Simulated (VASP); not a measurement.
Computed with TPSS meta-GGA, VASP's PBE PAW potentials (set 64) (plane waves; VASP).

VASP ran on this input.

### POSCAR
```
ZrS2
1
    1.8037180541    -3.1241313341     0.0000000000
    1.8037180541     3.1241313341     0.0000000000
    0.0000000000     0.0000000000     6.9341120091
Zr S
1 2
Direct
  0.0000000000   0.0000000000   1.0000000000
  0.3333330000   0.6666670000   0.2050984685
  0.6666670000   0.3333330000   0.7949015315
```

**INCAR**
```
ALGO  =  Normal
EDIFF  =  1E-7
EDIFFG  =  -0.01
ENCUT  =  520
IBRION  =  2
ISIF  =  4
ISMEAR  =  0
LASPH  =  .TRUE.
LCHARG  =  .FALSE.
LMAXMIX  =  4
LMIXTAU  =  .TRUE.
LREAL  =  .FALSE.
LWAVE  =  .FALSE.
METAGGA  =  TPSS
NELM  =  100
NSW  =  30
PREC  =  Accurate
SIGMA  =  0.05
SYSTEM  =  ZrS2
```

### KPOINTS
```
Automatic mesh
0
Gamma
7 7 3
0 0 0
```

POTCAR, in this order: Zr_sv S (PBE.64 set). Program: vasp_std.

Output

**OUTCAR**
```
 ion  position               nearest neighbor table
   1  0.000  0.000  0.000-   2 2.52   3 2.52   3 2.52   2 2.52   3 2.52   2 2.52
   2  0.333  0.667  0.205-   1 2.52   1 2.52   1 2.52
   3  0.667  0.333  0.795-   1 2.52   1 2.52   1 2.52
  LATTYP: Found a hexagonal cell.
 ALAT       =     3.6074361271
 C/A-ratio  =     1.9221718042
 Subroutine PRICEL returns:
 Original cell was already a primitive cell.
 Subroutine GETGRP returns: Found 12 space group operations
The static configuration has the point symmetry D_3d.
The dynamic configuration has the point symmetry D_3d.
 Subroutine INISYM returns: Found 12 space group operations
 Subroutine IBZKPT returns following result:
 Found     20 irreducible k-points:

 Following reciprocal coordinates:
            Coordinates               Weight
  0.000000  0.000000  0.000000      1.000000
  0.142857  0.000000  0.000000      6.000000
  0.285714  0.000000  0.000000      6.000000
  0.428571 -0.000000  0.000000      6.000000
  0.142857  0.142857  0.000000      6.000000
  0.285714  0.142857  0.000000     12.000000
  0.428571  0.142857  0.000000      6.000000
  0.285714  0.285714  0.000000      6.000000
  0.000000  0.000000  0.333333      2.000000
  0.142857  0.000000  0.333333      6.000000
  0.000000  0.142857  0.333333      6.000000
  0.285714  0.000000  0.333333      6.000000
  0.000000  0.285714  0.333333      6.000000
  0.428571 -0.000000  0.333333      6.000000
 -0.000000  0.428571  0.333333      6.000000
  0.142857  0.142857  0.333333     12.000000
  0.285714  0.142857  0.333333     12.000000
 -0.142857  0.428571  0.333333     12.000000
  0.428571  0.142857  0.333333     12.000000
  0.285714  0.285714  0.333333     12.000000
   k-points           NKPTS =     20   k-points in BZ     NKDIM =     20   number of bands    NBANDS=     16
   number of dos      NEDOS =    301   number of ions     NIONS =      3
   total plane-waves  NPLWV =  42336
   dimension x,y,z NGX =    28 NGY =   28 NGZ =   54
   dimension x,y,z NGXF=    56 NGYF=   56 NGZF=  108
   ions per type =               1   2
   PREC   = accura    normal or accurate (medium, high low for compatibility)
   ISTART =      0    job   : 0-new  1-cont  2-samecut
   ICHARG =      2    charge: 1-file 2-atom 10-const
   ISPIN  =      1    spin polarized calculation?
   LNONCOLLINEAR =      F non collinear calculations
   LSORBIT =      F    spin-orbit coupling
   INIWAV =      1    electr: 0-lowe 1-rand  2-diag
   ENCUT  =  520.0 eV  38.22 Ry    6.18 a.u.   6.71  6.71 12.89*2*pi/ulx,y,z
   NELM   =    100;   NELMIN=  2; NELMDL= -5     # of ELM steps
   EDIFF  = 0.1E-06   stopping-criterion for ELM
   LREAL  =      F    real-space projection
   NLSPLINE    = F    spline interpolate recip. space projectors
   LMAXMIX     =    4 max onsite mixed and CHGCAR
   VOSKOWN=      0    Vosko Wilk Nusair interpolation
   EDIFFG = -.1E-01   stopping-criterion for IOM
   NSW    =     30    number of steps for IOM
   NBLOCK =      1;   KBLOCK =     30    inner block; outer block
   IBRION =      2    ionic relax: 0-MD 1-quasi-New 2-CG
   NFREE  =      1    steps in history (QN), initial steepest desc. (CG)
   ISIF   =      4    stress and relaxation
   ISYM   =      2    0-nonsym 1-usesym 2-fastsym
   TEIN   =    0.0    initial temperature
   TEBEG  =    0.0;   TEEND  =   0.0 temperature during run
   SMASS  =  -3.00    Nose mass-parameter (am)
   PSTRESS=    0.0 pullay stress
   NELECT =      24.0000    total number of electrons
   EFERMI =   0.00;   METHOD = LEGACY
   ISMEAR =     0;   SIGMA  =   0.05  broadening in eV -4-tet -1-fermi 0-gaus
   IALGO  =     38    algorithm
   LDIAG  =      T    sub-space diagonalisation (order eigenvalues)
   IMIX   =      4    mixing-type and parameters
...
```

File OSZICAR:
```
...
DAV:  12    -0.404576509784E+02   -0.43992E-02   -0.57656E-03   920   0.772E-01    0.219E-01
DAV:  13    -0.404546622552E+02    0.29887E-02   -0.44665E-03   832   0.748E-01    0.129E-01
DAV:  14    -0.404590687657E+02   -0.44065E-02   -0.27604E-03   816   0.508E-01    0.749E-02
DAV:  15    -0.404589250271E+02    0.14374E-03   -0.36527E-04   752   0.199E-01    0.355E-02
DAV:  16    -0.404592284306E+02   -0.30340E-03   -0.82530E-05   896   0.113E-01    0.100E-02
DAV:  17    -0.404592312261E+02   -0.27955E-05   -0.20475E-05   776   0.426E-02    0.768E-03
DAV:  18    -0.404592367438E+02   -0.55178E-05   -0.53709E-06   912   0.207E-02    0.501E-03
DAV:  19    -0.404592369610E+02   -0.21713E-06   -0.27087E-06   728   0.133E-02    0.343E-03
DAV:  20    -0.404592373626E+02   -0.40169E-06   -0.23060E-07   880   0.469E-03    0.299E-03
DAV:  21    -0.404592370286E+02    0.33407E-06   -0.23700E-07   712   0.546E-03    0.579E-04
DAV:  22    -0.404592373246E+02   -0.29598E-06   -0.51008E-08   488   0.268E-03    0.317E-04
DAV:  23    -0.404592372410E+02    0.83558E-07   -0.14307E-08   440   0.961E-04
   1 F= -.40459237E+02 E0= -.40459237E+02  d E =-.404592E+02
       N       E                     dE             d eps       ncg     rms          rms(c)
DAV:   1    -0.404910646276E+02   -0.31827E-01   -0.40867E+00   640   0.112E+01    0.148E+00
DAV:   2    -0.405006241296E+02   -0.95595E-02   -0.17317E-01   688   0.275E+00    0.698E-01
DAV:   3    -0.405041630254E+02   -0.35389E-02   -0.10222E-02   904   0.678E-01    0.459E-01
DAV:   4    -0.405034725976E+02    0.69043E-03   -0.34333E-03   760   0.395E-01    0.113E-01
DAV:   5    -0.405037243134E+02   -0.25172E-03   -0.39717E-04   680   0.185E-01    0.382E-02
DAV:   6    -0.405036787610E+02    0.45552E-04   -0.17463E-04   728   0.110E-01    0.217E-02
DAV:   7    -0.405037562825E+02   -0.77521E-04   -0.56934E-05   688   0.676E-02    0.658E-03
DAV:   8    -0.405037550121E+02    0.12703E-05   -0.73883E-06   648   0.261E-02    0.510E-03
DAV:   9    -0.405037597492E+02   -0.47370E-05   -0.68763E-06   712   0.260E-02    0.256E-03
DAV:  10    -0.405037616441E+02   -0.18950E-05   -0.13171E-06   736   0.110E-02    0.175E-03
DAV:  11    -0.405037619195E+02   -0.27537E-06   -0.29883E-07   776   0.464E-03    0.428E-04
DAV:  12    -0.405037620032E+02   -0.83667E-07   -0.14567E-07   552   0.345E-03
   2 F= -.40503762E+02 E0= -.40503762E+02  d E =-.445248E-01
       N       E                     dE             d eps       ncg     rms          rms(c)
DAV:   1    -0.405035552298E+02    0.20669E-03   -0.44669E+00   640   0.117E+01    0.152E+00
DAV:   2    -0.405130241240E+02   -0.94689E-02   -0.19287E-01   696   0.288E+00    0.703E-01
DAV:   3    -0.405184874317E+02   -0.54633E-02   -0.10613E-02   904   0.704E-01    0.459E-01
DAV:   4    -0.405177498150E+02    0.73762E-03   -0.36716E-03   744   0.405E-01    0.119E-01
DAV:   5    -0.405180142016E+02   -0.26439E-03   -0.42960E-04   680   0.189E-01    0.400E-02
DAV:   6    -0.405179607141E+02    0.53487E-04   -0.19226E-04   736   0.114E-01    0.231E-02
DAV:   7    -0.405180487264E+02   -0.88012E-04   -0.62862E-05   680   0.689E-02    0.695E-03
DAV:   8    -0.405180474690E+02    0.12574E-05   -0.71896E-06   664   0.244E-02    0.515E-03
DAV:   9    -0.405180520506E+02   -0.45816E-05   -0.67222E-06   720   0.255E-02    0.244E-03
DAV:  10    -0.405180537778E+02   -0.17272E-05   -0.13720E-06   744   0.111E-02    0.195E-03
DAV:  11    -0.405180541225E+02   -0.34475E-06   -0.34716E-07   808   0.498E-03    0.425E-04
DAV:  12    -0.405180541972E+02   -0.74650E-07   -0.17386E-07   576   0.373E-03
   3 F= -.40518054E+02 E0= -.40518054E+02  d E =-.588170E-01
       N       E                     dE             d eps       ncg     rms          rms(c)
DAV:   1    -0.405728591694E+02   -0.54805E-01   -0.25859E+00   640   0.127E+01    0.131E+00
DAV:   2    -0.405314682835E+02    0.41391E-01   -0.15201E-01   728   0.271E+00    0.631E-01
DAV:   3    -0.405297148007E+02    0.17535E-02   -0.16107E-02   904   0.861E-01    0.305E-01
DAV:   4    -0.405274222835E+02    0.22925E-02   -0.45803E-03   840   0.528E-01    0.978E-02
DAV:   5    -0.405275829226E+02   -0.16064E-03   -0.13184E-03   704   0.376E-01    0.448E-02
DAV:   6    -0.405278365690E+02   -0.25365E-03   -0.10900E-03   688   0.334E-01    0.362E-02
DAV:   7    -0.405284017624E+02   -0.56519E-03   -0.13551E-04   672   0.118E-01    0.127E-02
DAV:   8    -0.405284663211E+02   -0.64559E-04   -0.75243E-05   816   0.812E-02    0.603E-03
DAV:   9    -0.405284787298E+02   -0.12409E-04   -0.13041E-05   696   0.308E-02    0.316E-03
DAV:  10    -0.405284805974E+02   -0.18676E-05   -0.35140E-06   760   0.204E-02    0.158E-03
DAV:  11    -0.405284826190E+02   -0.20216E-05   -0.18065E-06   664   0.133E-02    0.772E-04
DAV:  12    -0.405284823311E+02    0.28794E-06   -0.16148E-07   808   0.371E-03    0.367E-04
DAV:  13    -0.405284828015E+02   -0.47039E-06   -0.58611E-08   408   0.246E-03    0.200E-04
DAV:  14    -0.405284826457E+02    0.15576E-06   -0.15426E-08   344   0.127E-03    0.111E-04
DAV:  15    -0.405284827567E+02   -0.11100E-06   -0.33277E-09   344   0.598E-04    0.904E-05
DAV:  16    -0.405284827387E+02    0.18034E-07   -0.70663E-10   344   0.220E-04
   4 F= -.40528483E+02 E0= -.40528483E+02  d E =-.104285E-01
       N       E                     dE             d eps       ncg     rms          rms(c)
DAV:   1    -0.405514403692E+02   -0.22958E-01   -0.12138E+00   640   0.869E+00    0.900E-01
DAV:   2    -0.405321595297E+02    0.19281E-01   -0.70594E-02   728   0.187E+00    0.431E-01
DAV:   3    -0.405312530578E+02    0.90647E-03   -0.76253E-03   904   0.591E-01    0.209E-01
DAV:   4    -0.405302165305E+02    0.10365E-02   -0.21413E-03   856   0.359E-01    0.655E-02
DAV:   5    -0.405303145978E+02   -0.98067E-04   -0.62564E-04   704   0.259E-01    0.301E-02
DAV:   6    -0.405304302982E+02   -0.11570E-03   -0.51000E-04   688   0.229E-01    0.249E-02
DAV:   7    -0.405307017462E+02   -0.27145E-03   -0.63671E-05   704   0.810E-02    0.873E-03
DAV:   8    -0.405307353569E+02   -0.33611E-04   -0.35147E-05   824   0.554E-02    0.407E-03
DAV:   9    -0.405307412290E+02   -0.58721E-05   -0.61419E-06   696   0.212E-02    0.220E-03
DAV:  10    -0.405307414494E+02   -0.22039E-06   -0.16336E-06   752   0.138E-02    0.106E-03
DAV:  11    -0.405307426303E+02   -0.11809E-05   -0.10007E-06   664   0.961E-03    0.529E-04
DAV:  12    -0.405307423288E+02    0.30152E-06   -0.80879E-08   608   0.262E-03    0.233E-04
DAV:  13    -0.405307426634E+02   -0.33460E-06   -0.28908E-08   360   0.176E-03    0.144E-04
DAV:  14    -0.405307425440E+02    0.11942E-06   -0.92731E-09   344   0.966E-04    0.822E-05
DAV:  15    -0.405307426284E+02   -0.84480E-07   -0.23154E-09   344   0.480E-04
   5 F= -.40530743E+02 E0= -.40530743E+02  d E =-.126884E-01
       N       E                     dE             d eps       ncg     rms          rms(c)
DAV:   1    -0.405309179329E+02   -0.17539E-03   -0.93639E-03   640   0.763E-01    0.803E-02
DAV:   2    -0.405307679079E+02    0.15002E-03   -0.55465E-04   728   0.164E-01    0.381E-02
DAV:   3    -0.405307616074E+02    0.63005E-05   -0.57778E-05   904   0.514E-02    0.185E-02
DAV:   4    -0.405307526443E+02    0.89631E-05   -0.16957E-05   856   0.313E-02    0.546E-03
DAV:   5    -0.405307550544E+02   -0.24101E-05   -0.47065E-06   696   0.224E-02    0.259E-03
DAV:   6    -0.405307541257E+02    0.92869E-06   -0.38718E-06   688   0.200E-02    0.219E-03
DAV:   7    -0.405307568879E+02   -0.27622E-05   -0.50683E-07   720   0.727E-03    0.772E-04
DAV:   8    -0.405307573734E+02   -0.48547E-06   -0.26192E-07   648   0.482E-03    0.346E-04
DAV:   9    -0.405307575729E+02   -0.19956E-06   -0.47878E-08   352   0.209E-03    0.180E-04
DAV:  10    -0.405307574007E+02    0.17224E-06   -0.13888E-08   344   0.124E-03    0.835E-05
DAV:  11    -0.405307575202E+02   -0.11955E-06   -0.90364E-09   344   0.100E-03    0.454E-05
DAV:  12    -0.405307574504E+02    0.69841E-07   -0.16011E-09   344   0.384E-04
   6 F= -.40530757E+02 E0= -.40530757E+02  d E =-.127033E-01
```

OUTCAR:
```
------------------------ aborting loop because EDIFF is reached ----------------------------------------
  FORCE on cell =-STRESS in cart. coord.  units (eV):
  Direction    XX          YY          ZZ          XY          YZ          ZX
  --------------------------------------------------------------------------------------
  Total        0.1569621      0.1569621      0.1511640      0.0000000      0.0000000      0.0000000
  in kB        3.2180041      3.2180041      3.0991331      0.0000000      0.0000000      0.0000000
  external PRESSURE =       3.1783804 kB  Pullay stress =       0.0000000 kB
  volume of cell :       78.15
      direct lattice vectors                 reciprocal lattice vectors
     1.836801080 -3.181432823 -0.000000000     0.272212383 -0.157161891  0.000000000
     1.836801080  3.181432823 -0.000000000     0.272212383  0.157161891  0.000000000
     0.000000000  0.000000000  6.686577831     0.000000000  0.000000000  0.149553333
 POSITION                                       TOTAL-FORCE (eV/Angst)
 -----------------------------------------------------------------------------------
      0.00000      0.00000      6.68658        -0.000000     -0.000000      0.000000
      1.83680      1.06048      1.45455         0.000000      0.000000     -0.007877
      1.83680     -1.06048      5.23203        -0.000000     -0.000000      0.007877
 -----------------------------------------------------------------------------------
    total drift:                                0.000000     -0.000000      0.000000
  FREE ENERGIE OF THE ION-ELECTRON SYSTEM (eV)
  ---------------------------------------------------
  free  energy   TOTEN  =       -40.5307574504 eV

  energy  without entropy=      -40.5307574504  energy(sigma->0) =      -40.53075745

 reached required accuracy - stopping structural energy minimisation
```
(Selected blocks of OUTCAR.)

CONTCAR:
```
ZrS2
   1.00000000000000
     1.8368010803661940   -3.1814328234642533   -0.0000000000000000
     1.8368010803661940    3.1814328234642533   -0.0000000000000000
     0.0000000000000000    0.0000000000000000    6.6865778308984005
  Zr              S
     1     2
Direct
     0.0000000000000000    0.0000000000000000    1.0000000000000000
     0.3333330000000032    0.6666669999999968    0.2175322732938041
     0.6666669999999968    0.3333330000000032    0.7824677267061960
```

### OUTCAR
```
 val. band max:        3.0330955567   @ k =   0.0000   0.0000   0.0000

 cond. band min:       4.2493705927   @ k =  -0.0000   0.4286   0.3333


 Fermi energy:         3.2804415933

 k-point     1 :       0.0000    0.0000    0.0000
  band No.  band energies     occupation
      1     -46.4886      2.00000
      2     -24.2836      2.00000
      3     -24.1309      2.00000
      4     -24.1309      2.00000
      5      -9.6169      2.00000
      6      -8.4099      2.00000
      7      -0.8821      2.00000
      8       0.4383      2.00000
      9       0.4384      2.00000
     10       2.6391      2.00000
     11       3.0331      2.00000
     12       3.0331      2.00000
     13       4.8123      0.00000
     14       4.8123      0.00000
     15       5.6261      0.00000
     16       8.3471      0.00000

 k-point     2 :       0.1429    0.0000    0.0000
  band No.  band energies     occupation
      1     -46.4852      2.00000
      2     -24.2729      2.00000
      3     -24.1798      2.00000
      4     -24.1414      2.00000
      5      -9.4167      2.00000
      6      -8.4415      2.00000
      7      -0.6227      2.00000
      8       0.1486      2.00000
      9       0.5525      2.00000
     10       1.9144      2.00000
     11       2.5708      2.00000
     12       2.8471      2.00000
     13       4.8616      0.00000
     14       5.3864      0.00000
     15       5.8770      0.00000
     16       7.8420      0.00000

 k-point     3 :       0.2857    0.0000    0.0000
  band No.  band energies     occupation
      1     -46.4774      2.00000
      2     -24.2888      2.00000
      3     -24.2474      2.00000
      4     -24.1647      2.00000
      5      -8.9595      2.00000
      6      -8.4842      2.00000
      7      -0.3543      2.00000
      8       0.1139      2.00000
      9       0.4781      2.00000
     10       0.7120      2.00000
     11       2.0992      2.00000
     12       2.5126      2.00000
     13       4.5733      0.00000
...
```

Without a dispersion term in the relaxation, distances and binding between the weakly bound layers, chains or molecules are unreliable, and so is what depends on them.

The compound is ZrS2 in the 1T layered structure. This cell is one point of a volume scan, at 0.94 of the reference volume. Symmetry was kept, so distortions that lower it aren't found.
